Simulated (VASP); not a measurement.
A cell of CsBr (CsCl type) near equilibrium:

```
CELL_PARAMETERS angstrom
      4.24817     0.00000     0.00000
      0.00000     4.24817     0.00000
      0.00000     0.00000     4.24817
ATOMIC_POSITIONS crystal
  Cs 0.00000 0.00000 0.00000
  Br 0.50000 0.50000 0.50000
```

These are PBEsol GGA, VASP's PBE PAW potentials (set 64) (plane waves; VASP) values and carry that method's errors.

Unless said otherwise, spin-orbit coupling is left out, though it shifts the bands of the heavy elements here.

```
run               ΔE (meV/atom)    σxx    σyy    σzz  largest shear component, with its sign (GPa)  largest force (eV/Å)  gap (eV)
----------------  -------------  -----  -----  -----  --------------------------------------------  --------------------  --------
as it is                    0.0  -0.01  -0.01  -0.01                                          0.00                 0.000      4.42
after one change           16.9   1.91   1.91   0.94                                          0.00                 0.000      4.45
```
Stress is in GPa, positive when the cell is compressed; gaps are those on the k-mesh, and 0.00 means metallic.

### Question
Which change was made?
A. biaxial strain of -4.0 % in the xy plane
B. shear strain γ_xz = +2.0 %
C. uniaxial strain of -4.0 % along y
D. shear strain γ_yz = +2.0 %

### Answer
A, biaxial strain of -4.0 % in the xy plane

The compound is CsBr in the CsCl type structure.
